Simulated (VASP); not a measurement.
# Cs3VF6 (Fm-3m) in VASP: single point with r2SCAN

Aim: the single point of Cs3VF6 with r2SCAN.

All numbers are computed with VASP 6.6.1; they aren't measurements. Logs are shortened: lines on timing, memory, paths and dates and some standing lists are left out, and cuts for length are marked.

## Step 1: The cell of the first run

Symmetry: Fm-3m, No. 225, cubic system. Conventional cell: a = 9.353 Å, b = 9.353 Å, c = 9.353 Å, α = 90.00°, β = 90.00°, γ = 90.00°. Within 4.4 Å of Cs (site symmetry -43m) lie 12 F at 3.34 Å and 4 Cs at 4.05 Å and 4 V at 4.05 Å. Within 3.7 Å of Cs (site symmetry m-3m) lie 6 F at 2.77 Å. Within 2.5 Å of V (site symmetry m-3m) lie 6 F at 1.90 Å. F (site symmetry 4mm) has 1 V at 1.90 Å within 2.5 Å.

## Step 2: Single point, r2SCAN

Contents of POSCAR:

```
Cs3VF6
1.0
    0.0000000000      4.6764655200      4.6764655200
    4.6764655200      0.0000000000      4.6764655200
    4.6764655200      4.6764655200      0.0000000000
Cs V F
3 1 6
Direct
    0.7500000000      0.7500000000      0.7500000000
    0.2500000000      0.2500000000      0.2500000000
    0.0000000000      0.0000000000      0.0000000000
    0.5000000000      0.5000000000      0.5000000000
    0.2965000000      0.7035000000      0.7035000000
    0.7035000000      0.2965000000      0.7035000000
    0.7035000000      0.2965000000      0.2965000000
    0.2965000000      0.7035000000      0.2965000000
    0.7035000000      0.7035000000      0.2965000000
    0.2965000000      0.2965000000      0.7035000000
```

Contents of INCAR.step1:

```
  PREC = Accurate
  ENCUT = 520
  ISMEAR = 0
  SIGMA = 0.1042
  LREAL = False
  LASPH = True
  NELM = 80
  NBANDS = 52
  GGA = PE
  ALGO = Normal
  EDIFF = 1E-4
  LWAVE = True
  LCHARG = False
```

Contents of INCAR.step2:

```
  PREC = Accurate
  ENCUT = 520
  EDIFF = 1E-6
  ISMEAR = 0
  SIGMA = 0.1042
  LREAL = False
  LASPH = True
  NELM = 80
  ALGO = Normal
  ISIF = 2
  LWAVE = False
  LCHARG = False
  METAGGA = R2SCAN
  LMIXTAU = True
  NBANDS = 52
  ISTART = 1
```

Contents of KPOINTS:

```
Automatic mesh
0
Gamma
  6 6 6
```

Potentials or basis: VASP PAW PBE potentials, release 64 (Cs_sv, V_sv, F).

Run with:

```console
$ cat potpaw_PBE.64/Cs_sv/POTCAR potpaw_PBE.64/V_sv/POTCAR potpaw_PBE.64/F/POTCAR > POTCAR
$ cp INCAR.step1 INCAR
$ mpirun -np 1 vasp_std > vasp.out
$ cp INCAR.step2 INCAR
$ mpirun -np 1 vasp_std > vasp.out
```

OUTCAR:

```text
PREC = Accurate
   ENCUT = 520
   EDIFF = 1E-6
   ISMEAR = 0
   LREAL = False
   LASPH = True
   NELM = 80
   ISIF = 2
   METAGGA = R2SCAN
   ISTART = 1

 ion  position               nearest neighbor table
   1  0.750  0.750  0.750-
   2  0.250  0.250  0.250-
   3  0.000  0.000  0.000-
   4  0.500  0.500  0.500-   5 1.90   6 1.90   7 1.90   8 1.90   9 1.90  10 1.90
   5  0.297  0.703  0.703-   4 1.90
   6  0.703  0.297  0.703-   4 1.90
   7  0.703  0.297  0.297-   4 1.90
   8  0.297  0.703  0.297-   4 1.90
   9  0.703  0.703  0.297-   4 1.90
  10  0.297  0.297  0.703-   4 1.90

  LATTYP: Found a face centered cubic cell.
 ALAT       =     9.3529310400

  Lattice vectors:

 A1 = (   0.0000000000,   4.6764655200,   4.6764655200)
 A2 = (   4.6764655200,   0.0000000000,   4.6764655200)
 A3 = (   4.6764655200,   4.6764655200,   0.0000000000)

Analysis of symmetry for initial positions (statically):
=====================================================================
 Subroutine PRICEL returns:
 Original cell was already a primitive cell.

 Routine SETGRP: Setting up the symmetry group for a
 face centered cubic supercell.

 Subroutine GETGRP returns: Found 48 space group operations
 (whereof 48 operations were pure point group operations)
 out of a pool of 48 trial point group operations.

The static configuration has the point symmetry O_h .

Analysis of symmetry for dynamics (positions and initial velocities):
=====================================================================
 Subroutine PRICEL returns:
 Original cell was already a primitive cell.

 Routine SETGRP: Setting up the symmetry group for a
 face centered cubic supercell.

 Subroutine GETGRP returns: Found 48 space group operations
 (whereof 48 operations were pure point group operations)
 out of a pool of 48 trial point group operations.

The dynamic configuration has the point symmetry O_h .

 Subroutine INISYM returns: Found 48 space group operations
 (whereof 48 operations are pure point group operations),
 and found     1 'primitive' translations

----------------------------------------------------------------------------------------

                                     Primitive cell

  volume of cell :     204.5423

  direct lattice vectors                    reciprocal lattice vectors
     0.000000000  4.676465520  4.676465520    -0.106918355  0.106918355  0.106918355
     4.676465520  0.000000000  4.676465520     0.106918355 -0.106918355  0.106918355
     4.676465520  4.676465520  0.000000000     0.106918355  0.106918355 -0.106918355

  length of vectors
     6.613520962  6.613520962  6.613520962     0.185188023  0.185188023  0.185188023

  position of ions in fractional coordinates (direct lattice)
     0.750000000  0.750000000  0.750000000
     0.250000000  0.250000000  0.250000000
     0.000000000  0.000000000  0.000000000
     0.500000000  0.500000000  0.500000000
     0.296500000  0.703500000  0.703500000
     0.703500000  0.296500000  0.703500000
     0.703500000  0.296500000  0.296500000
     0.296500000  0.703500000  0.296500000
     0.703500000  0.703500000  0.296500000
     0.296500000  0.296500000  0.703500000

  ion indices of the primitive-cell ions
   primitive index   ion index
                 1           1
                 2           2
                 3           3
                 4           4
                 5           5
                 6           6
                 7           7
                 8           8
                 9           9
                10          10

----------------------------------------------------------------------------------------

 KPOINTS: Automatic mesh

Automatic generation of k-mesh.
 Grid dimensions read from file:
 generate k-points for:    6    6    6

 Generating k-lattice:

  Cartesian coordinates                     Fractional coordinates (reciprocal lattice)
    -0.017819726  0.017819726  0.017819726     0.166666667  0.000000000  0.000000000
     0.017819726 -0.017819726  0.017819726     0.000000000  0.166666667  0.000000000
     0.017819726  0.017819726 -0.017819726     0.000000000  0.000000000  0.166666667

  Length of vectors
     0.030864670  0.030864670  0.030864670

  Shift w.r.t. Gamma in fractional coordinates (k-lattice)
     0.000000000  0.000000000  0.000000000

 Subroutine IBZKPT returns following result:
 ===========================================

 Found     16 irreducible k-points:

 Following reciprocal coordinates:
            Coordinates               Weight
  0.000000  0.000000  0.000000      1.000000
  0.166667  0.000000  0.000000      8.000000
  0.333333  0.000000  0.000000      8.000000
  0.500000  0.000000  0.000000      4.000000
  0.166667  0.166667  0.000000      6.000000
  0.333333  0.166667  0.000000     24.000000
[... 8 lines left out ...]
 -0.333333  0.333333  0.166667     24.000000
 -0.333333  0.500000  0.166667     12.000000
   k-points           NKPTS =     16   k-points in BZ     NKDIM =     16   number of bands    NBANDS=     52
   number of dos      NEDOS =    301   number of ions     NIONS =     10
   total plane-waves  NPLWV = 125000
   dimension x,y,z NGX =    50 NGY =   50 NGZ =   50
   dimension x,y,z NGXF=   100 NGYF=  100 NGZF=  100
   ions per type =               3   1   6
   NGX,Y,Z   is equivalent  to a cutoff of  12.57, 12.57, 12.57 a.u.
   NGXF,Y,Z  is equivalent  to a cutoff of  25.14, 25.14, 25.14 a.u.
 SYSTEM =  unknown system
   PREC   = accura    normal or accurate (medium, high low for compatibility)
   ISTART =      1    job   : 0-new  1-cont  2-samecut
   ICHARG =      0    charge: 1-file 2-atom 10-const
   ISPIN  =      1    spin polarized calculation?
   LNONCOLLINEAR =      F non collinear calculations
   LSORBIT =      F    spin-orbit coupling
   LASPH  =      T    aspherical Exc in radial PAW
   ENCUT  =  520.0 eV  38.22 Ry    6.18 a.u.  12.30 12.30 12.30*2*pi/ulx,y,z
   NELM   =     80;   NELMIN=  2; NELMDL=  0     # of ELM steps
   EDIFF  = 0.1E-05   stopping-criterion for ELM
   LREAL  =      F    real-space projection
   EDIFFG = 0.1E-04   stopping-criterion for IOM
   NSW    =      0    number of steps for IOM
   IBRION =     -1    ionic relax: 0-MD 1-quasi-New 2-CG
   NFREE  =      0    steps in history (QN), initial steepest desc. (CG)
   ISIF   =      2    stress and relaxation
   ISYM   =      2    0-nonsym 1-usesym 2-fastsym
   POTIM  = 0.5000    time-step for ionic-motion
   TEBEG  =    0.0;   TEEND  =   0.0 temperature during run
   PSTRESS=    0.0 pullay stress
   NELECT =      82.0000    total number of electrons
   NUPDOWN=      -1.0000    fix difference up-down
   EMIN   =  10.00;   EMAX   =-10.00  energy-range for DOS
   EFERMI =   0.00;   METHOD = LEGACY
   ISMEAR =     0;   SIGMA  =   0.10  broadening in eV -4-tet -1-fermi 0-gaus
   EFERMI_NEDOS =   21; number of points for ismear=-14 and -15
   IALGO  =     38    algorithm
   IMIX   =      4    mixing-type and parameters
     AMIX     =   0.40;   BMIX     =  1.00
     AMIX_MAG =   1.60;   BMIX_MAG =  1.00
  volume/ion in A,a.u.               =      20.45       138.03
  Fermi-wavevector in a.u.,A,eV,Ry     =   1.207124  2.281133 19.825691  1.457147
  Thomas-Fermi vector in A             =   2.342771
   LORBIT       =      0    0 simple, 1 ext, 2 COOP (PROOUT), +10 PAW based schemes
   METAGGA = R2SCAN    functional components
   LHFCALC =     F    Hartree Fock is set to
   AEXX    =    0.0000 exact exchange contribution
   IVDW    =     0    specifies the selected vdW correction
   LEPSILON=     F    determine dielectric tensor
   LRPA    =     F    only Hartree local field effects (RPA)
 non-spin polarized calculation
 Gauss-broadening in eV      SIGMA  =   0.10
  energy-cutoff  :      520.00
  volume of cell :      204.54
 maximum number of plane-waves:      5577
 NGX is ok and might be reduce to    50
   NGX = 25   NGY = 25   NGZ = 25

 number of electron      81.9999981 magnetization

 Free energy of the ion-electron system (eV)
  ---------------------------------------------------
  ext. energy  EPLUGINS =         0.00000000
  ---------------------------------------------------
  free energy    TOTEN  =      -137.61755159 eV

  energy without entropy =     -137.47271313  energy(sigma->0) =     -137.54513236

 E-fermi :   4.1632     XC(G=0):  -9.3411

 val. band max:        4.1528535137   @ k =   0.5000   0.3333   0.1667
 cond. band min:       4.1641505893   @ k =   0.1667   0.0000   0.0000
 fundamental gap:      0.0112970756
 Fermi energy:         4.1631601604

 k-point     1 :       0.0000    0.0000    0.0000
  band No.  band energies     occupation
      1     -64.3230      2.00000
      2     -37.1508      2.00000
      3     -37.1508      2.00000
      4     -37.1507      2.00000
      5     -23.0416      2.00000
      6     -22.6242      2.00000
[... 44 lines left out ...]
     51       7.7570      0.00000
     52       7.7962      0.00000

 k-point     2 :       0.1667    0.0000    0.0000
  band No.  band energies     occupation
      1     -64.3230      2.00000
      2     -37.1508      2.00000
      3     -37.1508      2.00000
      4     -37.1507      2.00000
      5     -23.0266      2.00000
      6     -22.6260      2.00000
[... 44 lines left out ...]
     51       7.5747      0.00000
     52       8.0352      0.00000

 k-point     3 :       0.3333    0.0000    0.0000
  band No.  band energies     occupation
      1     -64.3230      2.00000
      2     -37.1508      2.00000
      3     -37.1508      2.00000
      4     -37.1507      2.00000
      5     -22.9940      2.00000
      6     -22.6302      2.00000
[... 44 lines left out ...]
     51       7.4543      0.00000
     52       8.1230      0.00000
[... 606 lines left out ...]
 k-point    15 :      -0.3333    0.3333    0.1667
  band No.  band energies     occupation
      1     -64.3230      2.00000
      2     -37.1508      2.00000
      3     -37.1508      2.00000
      4     -37.1507      2.00000
      5     -22.9669      2.00000
      6     -22.6649      2.00000
[... 44 lines left out ...]
     51       7.9827      0.00000
     52       8.0465      0.00000

 k-point    16 :      -0.3333    0.5000    0.1667
  band No.  band energies     occupation
      1     -64.3230      2.00000
      2     -37.1508      2.00000
      3     -37.1508      2.00000
      4     -37.1507      2.00000
      5     -22.9651      2.00000
      6     -22.6745      2.00000
[... 44 lines left out ...]
     51       7.9454      0.00000
     52       8.1791      0.00000

------------------------ aborting loop because EDIFF is reached ----------------------------------------

  FORCE on cell =-STRESS in cart. coord.  units (eV):
  Direction    XX          YY          ZZ          XY          YZ          ZX
  --------------------------------------------------------------------------------------
  -------------------------------------------------------------------------------------
  Total        3.1230401      3.1230401      3.1230401      0.0000000      0.0000000     -0.0000000
  in kB       24.4627310     24.4627310     24.4627310      0.0000000      0.0000000     -0.0000000
  external PRESSURE =      24.4627310 kB  Pullay stress =       0.0000000 kB

 VOLUME and BASIS-vectors are now :
 -----------------------------------------------------------------------------
  energy-cutoff  :      520.00
  volume of cell :      204.54
      direct lattice vectors                 reciprocal lattice vectors
     0.000000000  4.676465520  4.676465520    -0.106918355  0.106918355  0.106918355
     4.676465520  0.000000000  4.676465520     0.106918355 -0.106918355  0.106918355
     4.676465520  4.676465520  0.000000000     0.106918355  0.106918355 -0.106918355

 POSITION                                       TOTAL-FORCE (eV/Angst)
 -----------------------------------------------------------------------------------
      7.01470      7.01470      7.01470         0.000000     -0.000000      0.000000
      2.33823      2.33823      2.33823        -0.000000     -0.000000      0.000000
      0.00000      0.00000      0.00000         0.000000     -0.000000      0.000000
      4.67647      4.67647      4.67647         0.000000     -0.000000     -0.000000
      6.57979      4.67647      4.67647         0.596755     -0.000000      0.000000
      4.67647      6.57979      4.67647         0.000000      0.596755      0.000000
      2.77314      4.67647      4.67647        -0.596755     -0.000000      0.000000
      4.67647      2.77314      4.67647         0.000000     -0.596755      0.000000
      4.67647      4.67647      6.57979         0.000000     -0.000000      0.596755
      4.67647      4.67647      2.77314         0.000000     -0.000000     -0.596755
 -----------------------------------------------------------------------------------
    total drift:                                0.000000      0.000000      0.000000

  FREE ENERGIE OF THE ION-ELECTRON SYSTEM (eV)
  ---------------------------------------------------
  free  energy   TOTEN  =      -137.6175515879 eV

  energy  without entropy=     -137.4727131291  energy(sigma->0) =     -137.54513236
```

Wall time 12 min (1 thread of Intel Xeon Platinum 8259CL at 2.50GHz (Skylake/Cascade Lake), shared host); peak memory 0.48 GiB.

What came out:

| Item | Value |
| --- | --- |
| Free energy | -137.6176 eV |
| Pressure | 2.4 GPa |
| Largest force | 0.597 eV/Å |
| Band gap on the k mesh | zero (bands 41 and 42 overlap by 0.06 eV) |

Forces on the atoms (eV/Å):
```
Cs   0.000  0.000  0.000
Cs   0.000  0.000  0.000
Cs   0.000  0.000  0.000
V    0.000  0.000  0.000
F    0.597  0.000  0.000
F    0.000  0.597  0.000
F   -0.597  0.000  0.000
F    0.000 -0.597  0.000
F    0.000  0.000  0.597
F    0.000  0.000 -0.597
```

Caveat: the PAW data sets were made with another functional, which shifts forces and pressure a little; spin-orbit coupling is left out, which moves the levels of the heavy elements; the run has no spin polarisation; semilocal functionals often make such compounds metallic where correlation or magnetic order opens a gap, which also shifts bond lengths.
